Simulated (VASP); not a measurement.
All values below come from LDA (Ceperley-Alder, Perdew-Zunger), VASP's LDA PAW potentials (set 64) (plane waves; VASP 6.6.1).

Input for VASP

### INCAR
```
# general
SYSTEM   =  MgSe
PREC     =  Accurate
ENCUT    =  300
LREAL    =  .FALSE.
LASPH    =  .TRUE.

# electronic loop
EDIFF    =  1E-6
NELM     =  100
ALGO     =  Normal
LMAXMIX  =  4

# smearing
ISMEAR   =  0
SIGMA    =  0.01

# ions
ISIF     =  2

# output
LWAVE    =  .FALSE.
LCHARG   =  .FALSE.
```

File POSCAR:
```
MgSe
1
    4.2214700000     0.0000000000     0.0000000000
   -2.1107350000     3.6559000000     0.0000000000
    0.0000000000     0.0000000000     6.8167200000
Mg Se
2 2
Direct
  0.6666670000   0.3333330000   0.4983100000
  0.3333330000   0.6666670000   0.9983100000
  0.6666670000   0.3333330000   0.8766900000
  0.3333330000   0.6666670000   0.3766900000
```

KPOINTS:
```
K-points
0
Gamma
  1 1 1
0 0 0
```

POTCAR, in this order: Mg Se (LDA.64 set). Program: vasp_std.

Task: What will the output report for the largest plane-wave count, number of space-group operations, FFT grid (NGX, NGY, NGZ)?

Result: 
```
Quantity                                       Value
--------------------------------------  ------------
largest plane-wave count                        1237
number of space-group operations                  12
FFT grid (NGX, NGY, NGZ)                24 × 24 × 40
```

The structure comes from a computed database's MgSe entry (P6_3mc); how it stands against other phases isn't given here. The cell was not relaxed at this level. The k-mesh is coarse (spacing up to 1.72 per Å, 2π included), so energies and forces from this run may not be converged in it; the setup counts above are exact for these inputs. The run is one of a series of settings (KPOINTS 1×1×1 Γ-centred mesh against the base run), some of them coarse on purpose.
